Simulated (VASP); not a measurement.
# HfPbS3 (Pm-3m) in VASP: single point with LDA

Aim: the single point of HfPbS3 with LDA.

All numbers are computed with VASP 6.6.1; they aren't measurements. Logs are shortened: lines on timing, memory, paths and dates and some standing lists are left out, and cuts for length are marked.

## 1. The structure

The structure is cubic, space group Pm-3m (No. 221). Conventional cell: a = 4.867 Å, b = 4.867 Å, c = 4.867 Å, α = 90.00°, β = 90.00°, γ = 90.00°. Pb (site symmetry m-3m) is surrounded by 12 S at 3.44 Å. Hf (site symmetry m-3m) has 6 S at 2.43 Å as nearest neighbours. Around S (site symmetry 4/mmm) lie 2 Hf at 2.43 Å.

The cell was built by a generator and needn't be a form met in nature.

## 2. Single point, LDA

INCAR reads:

```
SYSTEM = HfPbS3
PREC     = Accurate       ! precision mode
ENCUT    = 520            ! plane-wave cutoff, eV
EDIFF    = 1E-6           ! SCF threshold, eV
ISMEAR   = 0              ! smearing method
SIGMA    = 0.08           ! smearing width, eV
LREAL    = .FALSE.        ! projectors in reciprocal space
LASPH    = .TRUE.         ! aspherical terms in the spheres
NELM     = 100            ! most SCF steps
ALGO     = Normal         ! electronic algorithm
ISIF     = 2              ! what is computed and relaxed
LWAVE    = .FALSE.        ! write WAVECAR
LCHARG   = .FALSE.        ! write CHGCAR
NBANDS   = 29             ! bands
```

KPOINTS reads:

```
regular mesh
0
G
  6 6 6
  0 0 0
```

POSCAR reads:

```
HfPbS3
1.0
    0.0000000000     -4.8671850800      0.0000000000
    0.0000000000      0.0000000000      4.8671850800
   -4.8671850800      0.0000000000      0.0000000000
Pb Hf S
1 1 3
Direct
    0.0000000000      0.0000000000      0.0000000000
    0.5000000000      0.5000000000      0.5000000000
    0.5000000000      0.5000000000      0.0000000000
    0.5000000000      0.0000000000      0.5000000000
    0.0000000000      0.5000000000      0.5000000000
```

Potentials or basis: VASP PAW LDA potentials, release 64 (Pb_d, Hf_pv, S).

The run is started by

```bash
$ cat potpaw_LDA.64/Pb_d/POTCAR potpaw_LDA.64/Hf_pv/POTCAR potpaw_LDA.64/S/POTCAR > POTCAR
$ mpirun -np 1 vasp_std > vasp.out
```

OUTCAR:

```text
SYSTEM = HfPbS3
   PREC = Accurate
   ENCUT = 520
   EDIFF = 1E-6
   ISMEAR = 0
   LREAL = .FALSE.
   LASPH = .TRUE.
   NELM = 100
   ISIF = 2

 ion  position               nearest neighbor table
   1  0.000  0.000  0.000-   3 3.44   4 3.44   5 3.44   4 3.44   5 3.44   3 3.44   5 3.44   5 3.44
                             3 3.44   4 3.44   4 3.44   3 3.44
   2  0.500  0.500  0.500-   3 2.43   4 2.43   5 2.43   3 2.43   4 2.43   5 2.43
   3  0.500  0.500  0.000-   2 2.43   2 2.43   1 3.44   1 3.44   1 3.44   1 3.44
   4  0.500  0.000  0.500-   2 2.43   2 2.43   1 3.44   1 3.44   1 3.44   1 3.44
   5  0.000  0.500  0.500-   2 2.43   2 2.43   1 3.44   1 3.44   1 3.44   1 3.44

  LATTYP: Found a simple cubic cell.
 ALAT       =     4.8671850800

  Lattice vectors:

 A1 = (   0.0000000000,  -4.8671850800,   0.0000000000)
 A2 = (   0.0000000000,   0.0000000000,   4.8671850800)
 A3 = (  -4.8671850800,   0.0000000000,   0.0000000000)

Analysis of symmetry for initial positions (statically):
=====================================================================
 Subroutine PRICEL returns:
 Original cell was already a primitive cell.

 Routine SETGRP: Setting up the symmetry group for a
 simple cubic supercell.

 Subroutine GETGRP returns: Found 48 space group operations
 (whereof 48 operations were pure point group operations)
 out of a pool of 48 trial point group operations.

The static configuration has the point symmetry O_h .

Analysis of symmetry for dynamics (positions and initial velocities):
=====================================================================
 Subroutine PRICEL returns:
 Original cell was already a primitive cell.

 Routine SETGRP: Setting up the symmetry group for a
 simple cubic supercell.

 Subroutine GETGRP returns: Found 48 space group operations
 (whereof 48 operations were pure point group operations)
 out of a pool of 48 trial point group operations.

The dynamic configuration has the point symmetry O_h .

 Subroutine INISYM returns: Found 48 space group operations
 (whereof 48 operations are pure point group operations),
 and found     1 'primitive' translations

----------------------------------------------------------------------------------------

                                     Primitive cell

  volume of cell :     115.3011

  direct lattice vectors                    reciprocal lattice vectors
     0.000000000 -4.867185080  0.000000000     0.000000000 -0.205457566  0.000000000
     0.000000000  0.000000000  4.867185080     0.000000000  0.000000000  0.205457566
    -4.867185080  0.000000000  0.000000000    -0.205457566  0.000000000  0.000000000

  length of vectors
     4.867185080  4.867185080  4.867185080     0.205457566  0.205457566  0.205457566

  position of ions in fractional coordinates (direct lattice)
     0.000000000  0.000000000  0.000000000
     0.500000000  0.500000000  0.500000000
     0.500000000  0.500000000  0.000000000
     0.500000000  0.000000000  0.500000000
     0.000000000  0.500000000  0.500000000

  ion indices of the primitive-cell ions
   primitive index   ion index
                 1           1
                 2           2
                 3           3
                 4           4
                 5           5

----------------------------------------------------------------------------------------

 KPOINTS: regular mesh

Automatic generation of k-mesh.
 Grid dimensions read from file:
 generate k-points for:    6    6    6

 Generating k-lattice:

  Cartesian coordinates                     Fractional coordinates (reciprocal lattice)
     0.000000000 -0.034242928  0.000000000     0.166666667  0.000000000  0.000000000
     0.000000000  0.000000000  0.034242928     0.000000000  0.166666667  0.000000000
    -0.034242928  0.000000000  0.000000000     0.000000000  0.000000000  0.166666667

  Length of vectors
     0.034242928  0.034242928  0.034242928

  Shift w.r.t. Gamma in fractional coordinates (k-lattice)
     0.000000000  0.000000000  0.000000000

 Subroutine IBZKPT returns following result:
 ===========================================

 Found     20 irreducible k-points:

 Following reciprocal coordinates:
            Coordinates               Weight
  0.000000  0.000000  0.000000      1.000000
  0.166667  0.000000  0.000000      6.000000
  0.333333  0.000000  0.000000      6.000000
  0.500000  0.000000  0.000000      3.000000
  0.166667  0.166667  0.000000     12.000000
  0.333333  0.166667  0.000000     24.000000
[... 12 lines left out ...]
  0.500000  0.500000  0.333333      6.000000
  0.500000  0.500000  0.500000      1.000000
   k-points           NKPTS =     20   k-points in BZ     NKDIM =     20   number of bands    NBANDS=     29
   number of dos      NEDOS =    301   number of ions     NIONS =      5
   total plane-waves  NPLWV =  46656
   dimension x,y,z NGX =    36 NGY =   36 NGZ =   36
   dimension x,y,z NGXF=    72 NGYF=   72 NGZF=   72
   ions per type =               1   1   3
   NGX,Y,Z   is equivalent  to a cutoff of  12.30, 12.30, 12.30 a.u.
   NGXF,Y,Z  is equivalent  to a cutoff of  24.59, 24.59, 24.59 a.u.
 SYSTEM =  HfPbS3
   PREC   = accura    normal or accurate (medium, high low for compatibility)
   ISTART =      0    job   : 0-new  1-cont  2-samecut
   ICHARG =      2    charge: 1-file 2-atom 10-const
   ISPIN  =      1    spin polarized calculation?
   LNONCOLLINEAR =      F non collinear calculations
   LSORBIT =      F    spin-orbit coupling
   LASPH  =      T    aspherical Exc in radial PAW
   ENCUT  =  520.0 eV  38.22 Ry    6.18 a.u.   9.05  9.05  9.05*2*pi/ulx,y,z
   NELM   =    100;   NELMIN=  2; NELMDL= -5     # of ELM steps
   EDIFF  = 0.1E-05   stopping-criterion for ELM
   LREAL  =      F    real-space projection
   EDIFFG = 0.1E-04   stopping-criterion for IOM
   NSW    =      0    number of steps for IOM
   IBRION =     -1    ionic relax: 0-MD 1-quasi-New 2-CG
   NFREE  =      0    steps in history (QN), initial steepest desc. (CG)
   ISIF   =      2    stress and relaxation
   ISYM   =      2    0-nonsym 1-usesym 2-fastsym
   POTIM  = 0.5000    time-step for ionic-motion
   TEBEG  =    0.0;   TEEND  =   0.0 temperature during run
   PSTRESS=    0.0 pullay stress
   NELECT =      42.0000    total number of electrons
   NUPDOWN=      -1.0000    fix difference up-down
   EMIN   =  10.00;   EMAX   =-10.00  energy-range for DOS
   EFERMI =   0.00;   METHOD = LEGACY
   ISMEAR =     0;   SIGMA  =   0.08  broadening in eV -4-tet -1-fermi 0-gaus
   EFERMI_NEDOS =   21; number of points for ismear=-14 and -15
   IALGO  =     38    algorithm
   IMIX   =      4    mixing-type and parameters
     AMIX     =   0.40;   BMIX     =  1.00
     AMIX_MAG =   1.60;   BMIX_MAG =  1.00
  volume/ion in A,a.u.               =      23.06       155.62
  Fermi-wavevector in a.u.,A,eV,Ry     =   1.169176  2.209423 18.598805  1.366974
  Thomas-Fermi vector in A             =   2.305653
   LORBIT       =      0    0 simple, 1 ext, 2 COOP (PROOUT), +10 PAW based schemes
   GGA     = CA    functional components
   LHFCALC =     F    Hartree Fock is set to
   AEXX    =    0.0000 exact exchange contribution
   IVDW    =     0    specifies the selected vdW correction
   LEPSILON=     F    determine dielectric tensor
   LRPA    =     F    only Hartree local field effects (RPA)
 non-spin polarized calculation
 Gauss-broadening in eV      SIGMA  =   0.08
  energy-cutoff  :      520.00
  volume of cell :      115.30
 maximum number of plane-waves:      3136
   NGX = 19   NGY = 19   NGZ = 19

 number of electron      42.0000000 magnetization

 Free energy of the ion-electron system (eV)
  ---------------------------------------------------
  ext. energy  EPLUGINS =         0.00000000
  ---------------------------------------------------
  free energy    TOTEN  =       -33.64008955 eV

  energy without entropy =      -33.64008942  energy(sigma->0) =      -33.64008948

 E-fermi :   5.1124     XC(G=0): -10.2163

 val. band max:        4.8493318048   @ k =   0.5000   0.5000   0.5000
 cond. band min:       5.3569519403   @ k =   0.5000   0.0000   0.0000
 fundamental gap:      0.5076201355
 Fermi energy:         5.1124264478

 k-point     1 :       0.0000    0.0000    0.0000
  band No.  band energies     occupation
      1     -25.8435      2.00000
      2     -25.8435      2.00000
      3     -25.8435      2.00000
      4     -12.7420      2.00000
      5     -12.7420      2.00000
      6     -12.7301      2.00000
[... 21 lines left out ...]
     28       8.2981      0.00000
     29       8.2981      0.00000

 k-point     2 :       0.1667    0.0000    0.0000
  band No.  band energies     occupation
      1     -25.8477      2.00000
      2     -25.8434      2.00000
      3     -25.8434      2.00000
      4     -12.7413      2.00000
      5     -12.7396      2.00000
      6     -12.7310      2.00000
[... 21 lines left out ...]
     28       8.3160      0.00000
     29       9.0381      0.00000

 k-point     3 :       0.3333    0.0000    0.0000
  band No.  band energies     occupation
      1     -25.8562      2.00000
      2     -25.8432      2.00000
      3     -25.8432      2.00000
      4     -12.7400      2.00000
      5     -12.7347      2.00000
      6     -12.7328      2.00000
[... 21 lines left out ...]
     28       8.3609      0.00000
     29       9.3705      0.00000

 k-point     4 :       0.5000    0.0000    0.0000
  band No.  band energies     occupation
      1     -25.8604      2.00000
      2     -25.8431      2.00000
      3     -25.8431      2.00000
      4     -12.7393      2.00000
      5     -12.7336      2.00000
      6     -12.7336      2.00000
[... 469 lines left out ...]
     28      11.4666      0.00000
     29      11.7385      0.00000

 k-point    19 :       0.5000    0.5000    0.3333
  band No.  band energies     occupation
      1     -25.8596      2.00000
      2     -25.8596      2.00000
      3     -25.8553      2.00000
      4     -12.7416      2.00000
      5     -12.7393      2.00000
      6     -12.7393      2.00000
[... 21 lines left out ...]
     28      11.0481      0.00000
     29      11.6517      0.00000

 k-point    20 :       0.5000    0.5000    0.5000
  band No.  band energies     occupation
      1     -25.8595      2.00000
      2     -25.8595      2.00000
      3     -25.8595      2.00000
      4     -12.7411      2.00000
      5     -12.7411      2.00000
      6     -12.7411      2.00000
[... 21 lines left out ...]
     28      10.9625      0.00000
     29      10.9625      0.00000

------------------------ aborting loop because EDIFF is reached ----------------------------------------

  FORCE on cell =-STRESS in cart. coord.  units (eV):
  Direction    XX          YY          ZZ          XY          YZ          ZX
  --------------------------------------------------------------------------------------
  -------------------------------------------------------------------------------------
  Total       -0.2282175     -0.2282175     -0.2282175     -0.0000000      0.0000000     -0.0000000
  in kB       -3.1712175     -3.1712175     -3.1712175     -0.0000000      0.0000000     -0.0000000
  external PRESSURE =      -3.1712175 kB  Pullay stress =       0.0000000 kB

 VOLUME and BASIS-vectors are now :
 -----------------------------------------------------------------------------
  energy-cutoff  :      520.00
  volume of cell :      115.30
      direct lattice vectors                 reciprocal lattice vectors
     0.000000000 -4.867185080  0.000000000     0.000000000 -0.205457566  0.000000000
     0.000000000  0.000000000  4.867185080     0.000000000  0.000000000  0.205457566
    -4.867185080  0.000000000  0.000000000    -0.205457566  0.000000000  0.000000000

 POSITION                                       TOTAL-FORCE (eV/Angst)
 -----------------------------------------------------------------------------------
      0.00000      0.00000      0.00000         0.000000      0.000000      0.000000
     -2.43359     -2.43359      2.43359         0.000000      0.000000      0.000000
      0.00000     -2.43359      2.43359         0.000000      0.000000      0.000000
     -2.43359     -2.43359      0.00000         0.000000      0.000000      0.000000
     -2.43359      0.00000      2.43359         0.000000      0.000000      0.000000
 -----------------------------------------------------------------------------------
    total drift:                               -0.000000     -0.000000      0.000000

  FREE ENERGIE OF THE ION-ELECTRON SYSTEM (eV)
  ---------------------------------------------------
  free  energy   TOTEN  =       -33.6400895513 eV

  energy  without entropy=      -33.6400894185  energy(sigma->0) =      -33.64008948
```

Wall time 69 s (1 thread of AMD EPYC 7R43 (Zen 3), shared host); peak memory 0.18 GiB.

Results:

```yaml
Free_energy: -33.6401 eV
Pressure: -0.3 GPa
Band_gap_on_the_k_mesh: 0.51 eV, indirect (least direct gap 0.76 eV)
```

Caveat: spin-orbit coupling is left out, which as a rule narrows the gap of such compounds by several tenths of an eV. A k mesh can miss the band edges.
